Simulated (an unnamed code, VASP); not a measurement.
**SnSeS (1T-SnSSe 3 layers, AA): VASP beside the unnamed code**

Wanted: the spread between two codes on one cell, functional and k mesh. Of the first pair: The structure shown is the start of the unnamed-code relaxation below; VASP solves that cell, so the two are compared at the walk's first step.

Program: the unnamed code. Level of theory: plane waves, with VASP 6.6.1 beside it; PBE with D3(BJ). Results are calculated unless marked as measured.

## 1. Starting point

The cell holds 9 atoms: 3 Se, 3 Sn and 3 S. Cell: a = 3.785 Å, b = 3.785 Å, c = 55.444 Å, α = 90.0°, β = 90.0°, γ = 120.0°. Vacuum lies along c.

## 2. The unnamed code: relaxation, PBE with D3(BJ)

The unnamed code runs on its default PAW (the set named soft_2) files.

The two programs are compared at the cell with which this relaxation starts, whose forces are those of its first step.

File input.yaml:

```yaml
crystal:
  lattice:
    - [3.785, 0.0, 0.0]
    - [-1.8925, 3.2779061533, 0.0]
    - [0.0, 0.0, 55.4436130596]
  atoms:
    - { symbol: Se, position: [0.6666666667, 0.3333333333, 0.3895850001] }
    - { symbol: Sn, position: [0.0, 0.0, 0.4103889082] }
    - { symbol: S, position: [0.3333333333, 0.6666666667, 0.4265211034] }
    - { symbol: Se, position: [0.6666666667, 0.3333333333, 0.4815319484] }
    - { symbol: Sn, position: [0.0, 0.0, 0.5023358564] }
    - { symbol: S, position: [0.3333333333, 0.6666666667, 0.5184680516] }
    - { symbol: Se, position: [0.6666666667, 0.3333333333, 0.5734788966] }
    - { symbol: Sn, position: [0.0, 0.0, 0.5942828047] }
    - { symbol: S, position: [0.3333333333, 0.6666666667, 0.6104149999] }
  periodic: [true, true, false]
kpoints:
  mp_grid: { grid: [12, 12, 1] }
hamiltonian:
  xc: pbe
  dispersion: d3bj
scf:
  occupations: { method: fermi_dirac, width: 0.05 }
  convergence: { dr2_threshold: 1.0e-09 }
relax:
  f_tol: 0.004
  max_steps: 90
  cell: {}
output:
  write_potential: true
  write_density: true
  volumetric_format: npy
```

On the command line:

```sh
$ dft run input.yaml --threads 4 --pin off --max-ram 8192MiB --backend cpu --events-out ev --progress --plain --runs-dir out
```

Numbers of over 12 decimals in the logs are rounded to 6 here.

The program printed:

```text
Warning: relax.cell: scf.convergence.dr2_threshold = 1e-9 eV is looser than the 1.81899642724e-10 eV advised for a relaxation that steers and ends on the stress (1e-10 eV for each atom of the cell: 9, times the square of relax.cell.stress_2d_tol = 0.05 N/m over 22.2 Å (the atoms' height at the walk's start and 5 Å past either face), 2.248e-2 GPa, over a crystal's default 0.05). What an SCF threshold leaves in a stress goes as its square root, and in the free energy as the threshold itself, and one threshold admits the most on a small cell: [figures from the program's tests cut] Set scf.convergence.dr2_threshold to 1.81899642724e-10 eV or tighter. [rest of the remark cut]
Engine: dft, x86_64-unknown-linux-gnu
Pseudopotentials: kind: paw
Pseudopotential: Se, paw, valence charge 16, recommended cutoff 420 eV (normal), Se.paw
Pseudopotential: Sn, paw, valence charge 14, recommended cutoff 420 eV (normal), Sn.paw
Pseudopotential: S, paw, valence charge 6, recommended cutoff 420 eV (normal), S.paw
Functional definition: PBE
  parameter kappa = 0.804
  parameter beta = 0.066725
  exchange = pbe_x(kappa = kappa, mu = beta*pi^2/3)
  correlation = pbe_c(beta = beta)
Crystal: 9 atoms, lattice volume = 687.882 Å³
Basis set: ecut = 420 eV, 13481 PW (Γ), exchange–correlation on 54×54×750 points (8 copies of the dense FFT grid, shifted against one another)
Bands: 65, of which v1, the nominal top of the filled ones, is band 54 counted from 1 (53 counted from 0)
Symmetry: 6 space group operations
Space group: P3m1 (ITA 156), of the structure as read, at distance tolerance 8.8e-5 Å
k-points: 19 of 144 (time reversal used)
Non-local potential: Se, projectors of the file, l = 0: 2, l = 1: 2, l = 2: 3, l = 3: 1
Non-local potential: Sn, projectors of the file, l = 0: 2, l = 1: 2, l = 2: 2, l = 3: 2
Non-local potential: S, projectors of the file, l = 0: 2, l = 1: 2, l = 2: 2
PAW form: soft (Blöchl's): semilocal exchange-correlation on the pseudo side does not see the compensation charge
PAW one-centre angular grid: Se, 590 points (default); XC on 64 Gauss nodes
PAW one-centre angular grid: Sn, 590 points (default); XC on 64 Gauss nodes
PAW one-centre angular grid: S, 110 points (default); XC on 64 Gauss nodes
Initial density: superposition of atomic densities (neutral atoms: chi_scale 0, normalization atom), corrected by the library's trained network
Initial wavefunctions: pseudopotential atomic-orbital guess
Functional: x = pbe(κ = 0.804, μ = 0.219515), c = pbe(β = 0.066725)
SCF iter   1: F=—  HF=-37184.026524 eV  |F-HF|=—  |Δ(HF+E_count)|=         —  Δρ=2.46e-3  dr2=8.05e-2  ethr=1.77e-3  ⟨swp⟩=15.4  Hψ=8272  notcnv=0  defer=15
preconditioner: auto → Resta (q_TF=auto, 2.004 Å⁻¹)  ε∞=1.6  [insulator: Δε(μ)=0.794 eV  Ē_g=16.575 eV  σ=0.050 eV  W_gap=1.00  n_scr=100 (ndim 8)  ℏωp=12.5 eV  f_vac=0.715  D(μ)=0.00/eV (n_scr^D=0)  ε∞_Penn≈1.6  vacuum switching on, ρ_ref=2.0e-2 e/Å³]
SCF iter   2: F=—  HF=-37184.005832 eV  |F-HF|=—  |Δ(HF+E_count)|=   2.07e-2  Δρ=9.61e-4  dr2=2.97e-2  ethr=7.46e-5  ⟨swp⟩=3.9  Hψ=2762  notcnv=0  defer=90
SCF iter   3: F=—  HF=-37184.004356 eV  |F-HF|=—  |Δ(HF+E_count)|=   1.48e-3  Δρ=5.72e-4  dr2=1.70e-2  ethr=2.75e-5  ⟨swp⟩=3.3  Hψ=2408  notcnv=0  defer=90
SCF iter   4: F=—  HF=-37184.002610 eV  |F-HF|=—  |Δ(HF+E_count)|=   1.75e-3  Δρ=2.86e-4  dr2=1.62e-3  ethr=1.57e-5  ⟨swp⟩=2.5  Hψ=1717  notcnv=0  defer=90
SCF iter   5: F=—  HF=-37184.002901 eV  |F-HF|=—  |Δ(HF+E_count)|=   2.91e-4  Δρ=1.28e-4  dr2=9.01e-4  ethr=1.50e-6  ⟨swp⟩=3.1  Hψ=2270  notcnv=0  defer=88
SCF iter   6: F=—  HF=-37184.002849 eV  |F-HF|=—  |Δ(HF+E_count)|=   5.28e-5  Δρ=4.85e-5  dr2=1.34e-5  ethr=8.34e-7  ⟨swp⟩=2.7  Hψ=1489  notcnv=0  defer=88
SCF iter   7: F=—  HF=-37184.002780 eV  |F-HF|=—  |Δ(HF+E_count)|=   6.83e-5  Δρ=2.22e-5  dr2=3.75e-6  ethr=1.24e-8  ⟨swp⟩=3.5  Hψ=2830  notcnv=0  defer=82
SCF iter   8: F=—  HF=-37184.002749 eV  |F-HF|=—  |Δ(HF+E_count)|=   3.12e-5  Δρ=9.58e-6  dr2=4.90e-6  ethr=3.47e-9  ⟨swp⟩=3.0  Hψ=2432  notcnv=0  defer=82
SCF iter   9: F=—  HF=-37184.002748 eV  |F-HF|=—  |Δ(HF+E_count)|=   6.66e-7  Δρ=3.92e-6  dr2=2.35e-7  ethr=3.47e-9  ⟨swp⟩=3.1  Hψ=1831  notcnv=0  defer=82
SCF iter  10: F=—  HF=-37184.002748 eV  |F-HF|=—  |Δ(HF+E_count)|=   4.56e-9  Δρ=1.82e-6  dr2=1.85e-8  ethr=2.18e-10  ⟨swp⟩=3.3  Hψ=2671  notcnv=0  defer=82
[...]
SCF iter   4: F=—  HF=-37191.839397 eV  |F-HF|=—  |Δ(HF+E_count)|=   1.71e-6  Δρ=2.86e-6  dr2=1.86e-7  ethr=4.29e-9  ⟨swp⟩=2.4  Hψ=1538  notcnv=0
SCF iter   5: F=—  HF=-37191.839397 eV  |F-HF|=—  |Δ(HF+E_count)|=   3.56e-8  Δρ=2.43e-6  dr2=3.17e-7  ethr=1.72e-10  ⟨swp⟩=3.3  Hψ=2233  notcnv=0
SCF iter   6: F=—  HF=-37191.839397 eV  |F-HF|=—  |Δ(HF+E_count)|=   2.56e-8  Δρ=1.05e-6  dr2=1.88e-8  ethr=1.72e-10  ⟨swp⟩=2.3  Hψ=1454  notcnv=0
SCF iter   7: F=—  HF=-37191.839397 eV  |F-HF|=—  |Δ(HF+E_count)|=   3.60e-9  Δρ=6.35e-7  dr2=2.73e-8  ethr=1.74e-11  ⟨swp⟩=2.9  Hψ=1837  notcnv=0
SCF iter   8: F=-37191.839397 eV  HF=-37191.839397 eV  |F-HF|=5.31e-10  |Δ(HF+E_count)|=   1.80e-9  Δρ=2.68e-7  dr2=4.80e-10  ethr=1.00e-12  ⟨swp⟩=11.3  Hψ=9313  notcnv=0
SCF 13 converged in 8 iterations: F = -37191.839397 eV  dr2 = 4.80e-10
relax step  13: F+E_penalty+E_count = -37191.83939737 eV  Δ(F+E_penalty+E_count) = -4.061e-5 eV  max|allowed force component| = 2.134e-4 eV/Å  Δτ_max = 0.0018 Å  P = -0.003 N/m  Ω = 675.712 Å³  energy of the carried Pulay correction = +2.600e-5 eV  fix = [c, alpha, beta]  reactions: c -0.000 N/m  (8 SCF iters, accepted)
iter 1 solved again at ethr=1.52e-7 eV; its pass at ethr=3.10e-3 eV (dr2=1.64e-4 eV) is discarded
SCF iter   1: F=—  HF=-37191.839400 eV  |F-HF|=—  |Δ(HF+E_count)|=         —  Δρ=5.54e-7  dr2=1.54e-9  ethr=1.52e-7  ⟨swp⟩=7.0  Hψ=12830  notcnv=0
eigensolver tolerance schedule: the retry pair's looser diagonalisation over-reported the residual by 106183.89 of it (diagonalisation noise at an unbounded share of the residual, at the tolerance the schedule requests for it); recorded, not acted on — ethr = c·dr2/N_el stays at c = 1.0e-1
SCF iter   2: F=—  HF=-37191.839376 eV  |F-HF|=—  |Δ(HF+E_count)|=   2.40e-5  Δρ=4.02e-7  dr2=6.62e-9  ethr=1.43e-12  ⟨swp⟩=6.7  Hψ=5261  notcnv=0
SCF iter   3: F=—  HF=-37191.839376 eV  |F-HF|=—  |Δ(HF+E_count)|=  7.79e-10  Δρ=2.78e-7  dr2=1.33e-9  ethr=1.43e-12  ⟨swp⟩=2.4  Hψ=1529  notcnv=0
SCF iter   4: F=-37191.839376 eV  HF=-37191.839376 eV  |F-HF|=6.04e-10  |Δ(HF+E_count)|=  1.31e-10  Δρ=1.71e-7  dr2=1.35e-10  ethr=1.00e-12  ⟨swp⟩=16.3  Hψ=10061  notcnv=0
SCF 14 converged in 4 iterations: F = -37191.839376 eV  dr2 = 1.35e-10
relax step  14: F+E_penalty+E_count = -37191.83937572 eV  Δ(F+E_penalty+E_count) = +2.164e-5 eV  max|allowed force component| = 2.156e-4 eV/Å  Δτ_max = 0.0000 Å  P = -0.003 N/m  Ω = 675.712 Å³  fix = [c, alpha, beta]  reactions: c -0.000 N/m  stress off target by 2.60e-3 N/m on what of the cell is left free  SCF on the basis re-selected at this cell (its energy is not comparable with the rows above)  (4 SCF iters)
basis re-selected at this cell: Δ(F+E_penalty+E_count) = +2.164e-5 eV, ΔP = +0.000 N/m vs the last step (what re-selecting the basis moved, of the pressure what is left beyond the Pulay correction that the steps carried, after the strain that the cell walked since its last selection, with what the two solves' SCF thresholds leave and, on support functions, any second-order correction that the steps lacked; it is no m [...]
SCF converged after 4 iterations
Free energy (F): -37191.839376 eV
Harris-Foulkes:  -37191.839376 eV  (|F-HF|=6.04e-10)
Internal energy: -37191.839256 eV  (E = F + TS)
E sigma→0 (E₀):  -37191.839316 eV
Entropy (-TS):   -0.000120 eV (-0.013 meV/atom)
Fermi energy:    -5.679506 eV
--- Per-component energies (eV) ---
  E_band       = -2942.608562
  E_kinetic    = 1236.676011
  E_local      = -714545.203108  (includes V_loc(G=0)·N_el)
  E_nonlocal   = -1793.467972
  E_hartree    = 356723.778530
  E_xc         = -1746.277453
  E_vxc        = -839.352539  (∫ρ·V_xc dr)
  E_paw        = -19959.866632  (= ΣΔE_a)
  E_vpaw       = -448.815773  (= ΣTr[D̂ρ^β])
  E_aug_tail   = -0.001801  (compensation charges beyond the density's cutoff)
  E_ewald      = 342895.314031
  E_disp       = -2.790862  (pairwise vdW)
  E_smearing   = -0.000120  (= −TS)
  E_closure    = 0.000000  (closes the sum)
  Σ components = -37191.839376   (vs F -37191.839376, Δ=0.00e0)
--- Forces (eV/Å), atoms counted from 1 ---
  atom   1  Se     0.00000000    -0.00000000    -0.00021545
  atom   2  Sn     0.00000000     0.00000000    -0.00006768
  atom   3  S      0.00000000     0.00000000    -0.00016953
  atom   4  Se     0.00000000    -0.00000000     0.00006835
  atom   5  Sn     0.00000000    -0.00000000     0.00009412
  atom   6  S      0.00000000     0.00000000     0.00016938
  atom   7  Se    -0.00000000    -0.00000000     0.00005660
  atom   8  Sn     0.00000000    -0.00000000    -0.00012804
  atom   9  S      0.00000000     0.00000000     0.00019382
  max |Σ_I F_I| component: 1.55e-6 eV/Å
--- 2D stress c σ (N/m, compression-positive) ---
       -0.002604       0.000000      -0.000000
        0.000000      -0.002604       0.000000
       -0.000000       0.000000      -0.000000
  P = ½ c Tr σ = -0.0026 N/m
--- Band table (eV; the first three rows and the last of 19) ---
  k-point 0: bands = [... 50 lower, -6.2296, -6.2296, -6.0240, -6.0240, -4.8205, -4.2301, -3.7118, -3.0644, ... 7 higher]
  k-point 1: bands = [... 50 lower, -6.3917, -6.3005, -6.2405, -6.0279, -4.3729, -3.9741, -3.6387, -2.6383, ... 7 higher]
  k-point 2: bands = [... 50 lower, -6.4808, -6.3513, -6.3021, -6.0754, -4.1092, -3.8638, -3.5964, -2.3042, ... 7 higher]
  k-point 18: bands = [... 50 lower, -7.2200, -7.0769, -6.7094, -6.5912, -4.7041, -4.2228, -3.7360, -1.3033, ... 7 higher]
  the weakly bound empty levels are not read free of the cell's end (no_gap_told)
--- Relaxed structure (12 steps of the walk, 12 accepted, 2 SCFs on fresh bases) ---
  F+E_penalty+E_count = -37191.83937572 eV   max|allowed force component| = 2.156e-4 eV/Å   (the final SCF, on the basis selected at the relaxed cell)
  cell:  # Å, volume = 675.7122 Å³
    - [3.751369, 0, 0]
    - [-1.875685, 3.248781, 0]
    - [0, 0, 55.4436130596]
  atoms:
    - { symbol: Se, position: [0.666667, 0.333333, 0.365915] }
    - { symbol: Sn, position: [-2.8736250877448096e-17, 0, 0.395086] }
    - { symbol: S, position: [0.333333, 0.666667, 0.421435] }
    - { symbol: Se, position: [0.666667, 0.333333, 0.472597] }
    - { symbol: Sn, position: [-1.1768961467952978e-18, 0, 0.501709] }
    - { symbol: S, position: [0.333333, 0.666667, 0.528044] }
    - { symbol: Se, position: [0.666667, 0.333333, 0.579195] }
    - { symbol: Sn, position: [2.639729988830683e-17, 0, 0.608340] }
    - { symbol: S, position: [0.333333, 0.666667, 0.634686] }
```

Run time: 12 min. Hardware: 4 threads of Intel Xeon at 2.50GHz (Skylake/Cascade Lake), shared host; peak memory 1.7 GiB.

[end of part 1 of 2]

[Lines on the potential files, build, host, timing and source positions are cut from VASP's logs without a mark.]

[Logs are printed without paths, hosts, clocks, repeated set-up lines and the standing remarks that a program may print on its own settings, such as how far it seeks lower states.]

[Hosts, paths, dates, database ids (printed as entryN), source tags and the programs' standing remarks are cut or masked in the printed files.]

[VASP runs that did not converge can be left out without a line of their own.]
